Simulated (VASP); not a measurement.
# Au2S (P4_2/mnm) in VASP: relaxation of cell and atoms with PBE

Aim: the relaxation of cell and atoms of Au2S with PBE.

Everything below comes from runs of VASP 6.6.1. Logs are shortened: lines on timing, memory, paths and dates and some standing lists are left out, and cuts for length are marked.

## 1. The crystal as given

It takes space group P4_2/mnm (No. 136, tetragonal). The conventional cell has a = 6.220 Å, b = 6.220 Å, c = 3.371 Å, α = 90.00°, β = 90.00°, γ = 90.00°. S (site symmetry mmm) has 6 Au at 2.44 to 2.58 Å as nearest neighbours. Around Au (site symmetry m2m) lie 3 S at 2.44 to 2.58 Å.

The cell was built by a generator and needn't be a form met in nature.

## 2. Relaxation of cell and atoms, PBE

The input, INCAR:

```
ALGO = Normal
EDIFF = 1E-6
EDIFFG = -0.01
ENCUT = 600
GGA = PE
IBRION = 2
ISIF = 3
ISMEAR = 0
LASPH = T
LCHARG = F
LREAL = F
LWAVE = F
NELM = 100
NSW = 100
PREC = Accurate
SIGMA = 0.1
```

The input, KPOINTS:

```
k-points
0
Gamma
  6 6 12
```

The input, POSCAR:

```
Au2S
1.0
    6.2198219674      0.0000000000      0.0000000000
    0.0000000000      6.2198219674      0.0000000000
    0.0000000000      0.0000000000      3.3709985733
S Au
2 4
Direct
    0.0000000000      0.0000000000      0.0000000000
    0.5000000000      0.5000000000      0.5000000000
    0.2777674378      0.2777674378      0.0000000000
    0.2222325622      0.7777674378      0.5000000000
    0.7222325622      0.7222325622      0.0000000000
    0.7777674378      0.2222325622      0.5000000000
```

Potentials or basis: VASP PAW PBE potentials, release 64 (S, Au).

On the command line:

```
cat potpaw_PBE.64/S/POTCAR potpaw_PBE.64/Au/POTCAR > POTCAR
mpirun -np 1 vasp_std > vasp.out
```

OUTCAR:

```text
EDIFF = 1E-6
   EDIFFG = -0.01
   ENCUT = 600
   GGA = PE
   IBRION = 2
   ISIF = 3
   ISMEAR = 0
   LASPH = T
   LREAL = F
   NELM = 100
   NSW = 100
   PREC = Accurate

 ion  position               nearest neighbor table
   1  0.000  0.000  0.000-   3 2.44   5 2.44   4 2.58   6 2.58   4 2.58   6 2.58
   2  0.500  0.500  0.500-   4 2.44   6 2.44   5 2.58   3 2.58   3 2.58   5 2.58
   3  0.278  0.278  0.000-   1 2.44   2 2.58   2 2.58   6 3.55   4 3.55   4 3.55   6 3.55   4 3.55
                             4 3.55   6 3.55   6 3.55
   4  0.222  0.778  0.500-   2 2.44   1 2.58   1 2.58   5 3.55   3 3.55   3 3.55   5 3.55   3 3.55
                             3 3.55   5 3.55   5 3.55
   5  0.722  0.722  0.000-   1 2.44   2 2.58   2 2.58   6 3.55   4 3.55   4 3.55   6 3.55   6 3.55
                             6 3.55   4 3.55   4 3.55
   6  0.778  0.222  0.500-   2 2.44   1 2.58   1 2.58   5 3.55   3 3.55   3 3.55   5 3.55   5 3.55
                             5 3.55   3 3.55   3 3.55

  LATTYP: Found a simple tetragonal cell.
 ALAT       =     6.2198219674
 C/A-ratio  =     0.5419766982

  Lattice vectors:

 A1 = (   6.2198219674,   0.0000000000,   0.0000000000)
 A2 = (   0.0000000000,   6.2198219674,   0.0000000000)
 A3 = (   0.0000000000,   0.0000000000,   3.3709985733)

Analysis of symmetry for initial positions (statically):
=====================================================================
 Subroutine PRICEL returns:
 Original cell was already a primitive cell.

 Routine SETGRP: Setting up the symmetry group for a
 simple tetragonal supercell.

 Subroutine GETGRP returns: Found 16 space group operations
 (whereof  8 operations were pure point group operations)
 out of a pool of 16 trial point group operations.

The static configuration has the point symmetry D_2h.
 The point group associated with its full space group is D_4h.

Analysis of symmetry for dynamics (positions and initial velocities):
=====================================================================
 Subroutine PRICEL returns:
 Original cell was already a primitive cell.

 Routine SETGRP: Setting up the symmetry group for a
 simple tetragonal supercell.

 Subroutine GETGRP returns: Found 16 space group operations
 (whereof  8 operations were pure point group operations)
 out of a pool of 16 trial point group operations.

The dynamic configuration has the point symmetry D_2h.
 The point group associated with its full space group is D_4h.

 Subroutine INISYM returns: Found 16 space group operations
 (whereof  8 operations are pure point group operations),
 and found     1 'primitive' translations

----------------------------------------------------------------------------------------

                                     Primitive cell

  volume of cell :     130.4111

  direct lattice vectors                    reciprocal lattice vectors
     6.219821967  0.000000000  0.000000000     0.160776306  0.000000000  0.000000000
     0.000000000  6.219821967  0.000000000     0.000000000  0.160776306  0.000000000
     0.000000000  0.000000000  3.370998573     0.000000000  0.000000000  0.296648005

  length of vectors
     6.219821967  6.219821967  3.370998573     0.160776306  0.160776306  0.296648005

  position of ions in fractional coordinates (direct lattice)
     0.000000000  0.000000000  0.000000000
     0.500000000  0.500000000  0.500000000
     0.277767438  0.277767438  0.000000000
     0.222232562  0.777767438  0.500000000
     0.722232562  0.722232562  0.000000000
     0.777767438  0.222232562  0.500000000

  ion indices of the primitive-cell ions
   primitive index   ion index
                 1           1
                 2           2
                 3           3
                 4           4
                 5           5
                 6           6

----------------------------------------------------------------------------------------

 KPOINTS: k-points

Automatic generation of k-mesh.
 Grid dimensions read from file:
 generate k-points for:    6    6   12

 Generating k-lattice:

  Cartesian coordinates                     Fractional coordinates (reciprocal lattice)
     0.026796051  0.000000000  0.000000000     0.166666667  0.000000000  0.000000000
     0.000000000  0.026796051  0.000000000     0.000000000  0.166666667  0.000000000
     0.000000000  0.000000000  0.024720667     0.000000000  0.000000000  0.083333333

  Length of vectors
     0.026796051  0.026796051  0.024720667

  Shift w.r.t. Gamma in fractional coordinates (k-lattice)
     0.000000000  0.000000000  0.000000000

 Subroutine IBZKPT returns following result:
 ===========================================

 Found     70 irreducible k-points:

 Following reciprocal coordinates:
            Coordinates               Weight
  0.000000  0.000000  0.000000      1.000000
  0.166667  0.000000  0.000000      4.000000
  0.333333  0.000000  0.000000      4.000000
  0.500000  0.000000  0.000000      2.000000
  0.166667  0.166667  0.000000      4.000000
  0.333333  0.166667  0.000000      8.000000
[... 16 lines left out ...]
  0.333333  0.000000  0.166667      8.000000
  0.500000  0.000000  0.166667      4.000000
 [... further k-points ...]
   k-points           NKPTS =     70   k-points in BZ     NKDIM =     70   number of bands    NBANDS=     33
   number of dos      NEDOS =    301   number of ions     NIONS =      6
   total plane-waves  NPLWV =  70000
   dimension x,y,z NGX =    50 NGY =   50 NGZ =   28
   dimension x,y,z NGXF=   100 NGYF=  100 NGZF=   56
   ions per type =               2   4
   NGX,Y,Z   is equivalent  to a cutoff of  13.36, 13.36, 13.81 a.u.
   NGXF,Y,Z  is equivalent  to a cutoff of  26.73, 26.73, 27.62 a.u.
 SYSTEM =  unknown system
   PREC   = accura    normal or accurate (medium, high low for compatibility)
   ISTART =      0    job   : 0-new  1-cont  2-samecut
   ICHARG =      2    charge: 1-file 2-atom 10-const
   ISPIN  =      1    spin polarized calculation?
   LNONCOLLINEAR =      F non collinear calculations
   LSORBIT =      F    spin-orbit coupling
   LASPH  =      T    aspherical Exc in radial PAW
   ENCUT  =  600.0 eV  44.10 Ry    6.64 a.u.  12.42 12.42  6.73*2*pi/ulx,y,z
   NELM   =    100;   NELMIN=  2; NELMDL= -5     # of ELM steps
   EDIFF  = 0.1E-05   stopping-criterion for ELM
   LREAL  =      F    real-space projection
   EDIFFG = -.1E-01   stopping-criterion for IOM
   NSW    =    100    number of steps for IOM
   IBRION =      2    ionic relax: 0-MD 1-quasi-New 2-CG
   NFREE  =      1    steps in history (QN), initial steepest desc. (CG)
   ISIF   =      3    stress and relaxation
   ISYM   =      2    0-nonsym 1-usesym 2-fastsym
   POTIM  = 0.5000    time-step for ionic-motion
   TEBEG  =    0.0;   TEEND  =   0.0 temperature during run
   PSTRESS=    0.0 pullay stress
   NELECT =      56.0000    total number of electrons
   NUPDOWN=      -1.0000    fix difference up-down
   EMIN   =  10.00;   EMAX   =-10.00  energy-range for DOS
   EFERMI =   0.00;   METHOD = LEGACY
   ISMEAR =     0;   SIGMA  =   0.10  broadening in eV -4-tet -1-fermi 0-gaus
   EFERMI_NEDOS =   21; number of points for ismear=-14 and -15
   IALGO  =     38    algorithm
   IMIX   =      4    mixing-type and parameters
     AMIX     =   0.40;   BMIX     =  1.00
     AMIX_MAG =   1.60;   BMIX_MAG =  1.00
  volume/ion in A,a.u.               =      21.74       146.68
  Fermi-wavevector in a.u.,A,eV,Ry     =   1.235092  2.333986 20.755042  1.525453
  Thomas-Fermi vector in A             =   2.369756
   LORBIT       =      0    0 simple, 1 ext, 2 COOP (PROOUT), +10 PAW based schemes
   GGA     = PE    functional components
   LHFCALC =     F    Hartree Fock is set to
   AEXX    =    0.0000 exact exchange contribution
   IVDW    =     0    specifies the selected vdW correction
   LEPSILON=     F    determine dielectric tensor
   LRPA    =     F    only Hartree local field effects (RPA)
 conjugate gradient relaxation of ions
 non-spin polarized calculation
 Gauss-broadening in eV      SIGMA  =   0.10
  energy-cutoff  :      600.00
  volume of cell :      130.41
 maximum number of plane-waves:      4400
 NGX is ok and might be reduce to    50
   NGX = 25   NGY = 25   NGZ = 13

--------------------------------------- Ionic step        1  -------------------------------------------

 number of electron      56.0000004 magnetization

 Free energy of the ion-electron system (eV)
  ---------------------------------------------------
  ext. energy  EPLUGINS =         0.00000000
  ---------------------------------------------------
  free energy    TOTEN  =       -19.09590489 eV

  energy without entropy =      -19.09165626  energy(sigma->0) =      -19.09378057

------------------------ aborting loop because EDIFF is reached ----------------------------------------

  FORCE on cell =-STRESS in cart. coord.  units (eV):
  Direction    XX          YY          ZZ          XY          YZ          ZX
  --------------------------------------------------------------------------------------
  -------------------------------------------------------------------------------------
  Total       -0.1362609     -0.1362609     -0.3704181      0.0000000      0.0000000      0.0000000
  in kB       -1.6740460     -1.6740460     -4.5508062      0.0000000      0.0000000      0.0000000
  external PRESSURE =      -2.6329661 kB  Pullay stress =       0.0000000 kB
[... 225 lines left out ...]
  energy  without entropy=      -19.0957269790  energy(sigma->0) =      -19.09706280

--------------------------------------- Ionic step        7  -------------------------------------------

 number of electron      55.9999997 magnetization

 Free energy of the ion-electron system (eV)
  ---------------------------------------------------
  ext. energy  EPLUGINS =         0.00000000
  ---------------------------------------------------
  free energy    TOTEN  =       -19.09896138 eV

  energy without entropy =      -19.09610728  energy(sigma->0) =      -19.09753433

 E-fermi :   5.9188     XC(G=0): -10.4971

 val. band max:        5.8698972315   @ k =   0.5000   0.1667   0.0000
 cond. band min:       5.9537722248   @ k =   0.5000   0.3333   0.0000
 fundamental gap:      0.0838749934
 Fermi energy:         5.9187766214

 k-point     1 :       0.0000    0.0000    0.0000
  band No.  band energies     occupation
      1      -8.9987      2.00000
      2      -8.2040      2.00000
      3      -1.6395      2.00000
      4      -1.6395      2.00000
      5       0.1004      2.00000
      6       0.1004      2.00000
[... 853 lines left out ...]
     32       8.7805      0.00000
     33       9.4116      0.00000

 [... further k-points ...]
[... 5 lines left out ...]
  --------------------------------------------------------------------------------------
  -------------------------------------------------------------------------------------
  Total       -0.0199059     -0.0199059     -0.0037043      0.0000000      0.0000000      0.0000000
  in kB       -0.2461233     -0.2461233     -0.0458007      0.0000000      0.0000000      0.0000000
  external PRESSURE =      -0.1793491 kB  Pullay stress =       0.0000000 kB
[... 21 lines left out ...]
  FREE ENERGIE OF THE ION-ELECTRON SYSTEM (eV)
  ---------------------------------------------------
  free  energy   TOTEN  =       -19.0989613785 eV

  energy  without entropy=      -19.0961072775  energy(sigma->0) =      -19.09753433

 reached required accuracy - stopping structural energy minimisation
```

Wall time 17 min (1 thread of Intel Xeon Platinum 8259CL at 2.50GHz (Skylake/Cascade Lake), shared host); peak memory 0.46 GiB.

Results:

| Property | Result |
| --- | --- |
| Free energy | -19.0990 eV |
| Relaxed volume | 21.60 Å³/atom |
| Relaxed cell | a = 6.249 Å, b = 6.249 Å, c = 3.318 Å, α = 90.00°, β = 90.00°, γ = 90.00° |
| Space group after relaxing (to 0.05 Å) | P4_2/mnm (No. 136) |
| Energy gained by relaxing | 0.5 meV/atom |
| Ionic steps | 7 |
| Pressure after relaxing | 0.0 GPa |
| Largest force after relaxing | 0.008 eV/Å |
| Band gap on the k mesh | none (metal or under the smearing width) |

Forces in eV/Å, atoms in the order of the input:
```
S    0.000  0.000  0.000
S    0.000  0.000  0.000
Au  -0.006 -0.006  0.000
Au   0.006 -0.006  0.000
Au   0.006  0.006  0.000
Au  -0.006  0.006  0.000
```

The path:
| step | energy change (eV) | largest force (eV/Å) | pressure (GPa) | volume (Å³) |
| --- | --- | --- | --- | --- |
| 1 | 0.0000 | 0.0207 | -0.26 | 130.41 |
| 2 | -0.0008 | 0.0227 | 0.09 | 129.74 |
| 3 | -0.0008 | 0.0226 | 0.08 | 129.73 |
| 4 | -0.0014 | 0.0207 | 0.07 | 129.71 |
| 5 | -0.0027 | 0.0143 | 0.02 | 129.64 |
| 6 | -0.0025 | 0.0002 | -0.06 | 129.49 |
| 7 | -0.0031 | 0.0083 | -0.02 | 129.58 |

Final structure:
```yaml
crystal:
  lattice:
    - [6.24887, 0.00000, 0.00000]
    - [0.00000, 6.24887, 0.00000]
    - [0.00000, 0.00000, 3.31846]
  atoms:
    - { symbol: S, position: [0.00000, 0.00000, 0.00000] }
    - { symbol: S, position: [0.50000, 0.50000, 0.50000] }
    - { symbol: Au, position: [0.27658, 0.27658, 0.00000] }
    - { symbol: Au, position: [0.22342, 0.77658, 0.50000] }
    - { symbol: Au, position: [0.72342, 0.72342, 0.00000] }
    - { symbol: Au, position: [0.77658, 0.22342, 0.50000] }
```

Levels at points of the mesh, in eV from the Fermi level:
| k point | band 25 | band 26 | band 27 | band 28 | band 29 | band 30 | band 31 | band 32 |
| --- | --- | --- | --- | --- | --- | --- | --- | --- |
| (0.00, 0.00, 0.00) | -2.09 | -2.09 | -1.34 | -0.92 | -0.37 | 0.43 | 1.07 | 4.60 |
| (0.50, 0.00, 0.00) | -2.19 | -2.19 | -0.09 | -0.09 | 1.29 | 1.29 | 2.24 | 2.24 |
| (0.50, 0.50, 0.00) | -1.50 | -1.50 | -0.71 | -0.71 | 0.08 | 0.08 | 3.36 | 3.36 |
| (0.00, 0.00, 0.50) | -1.43 | -1.43 | -0.95 | -0.95 | 1.53 | 1.53 | 2.06 | 2.06 |
| (0.50, 0.00, 0.50) | -1.45 | -1.45 | -0.67 | -0.67 | 0.10 | 0.10 | 2.33 | 2.33 |
| (0.50, 0.50, 0.50) | -1.77 | -1.77 | -1.29 | -1.29 | 1.14 | 1.14 | 2.88 | 2.88 |
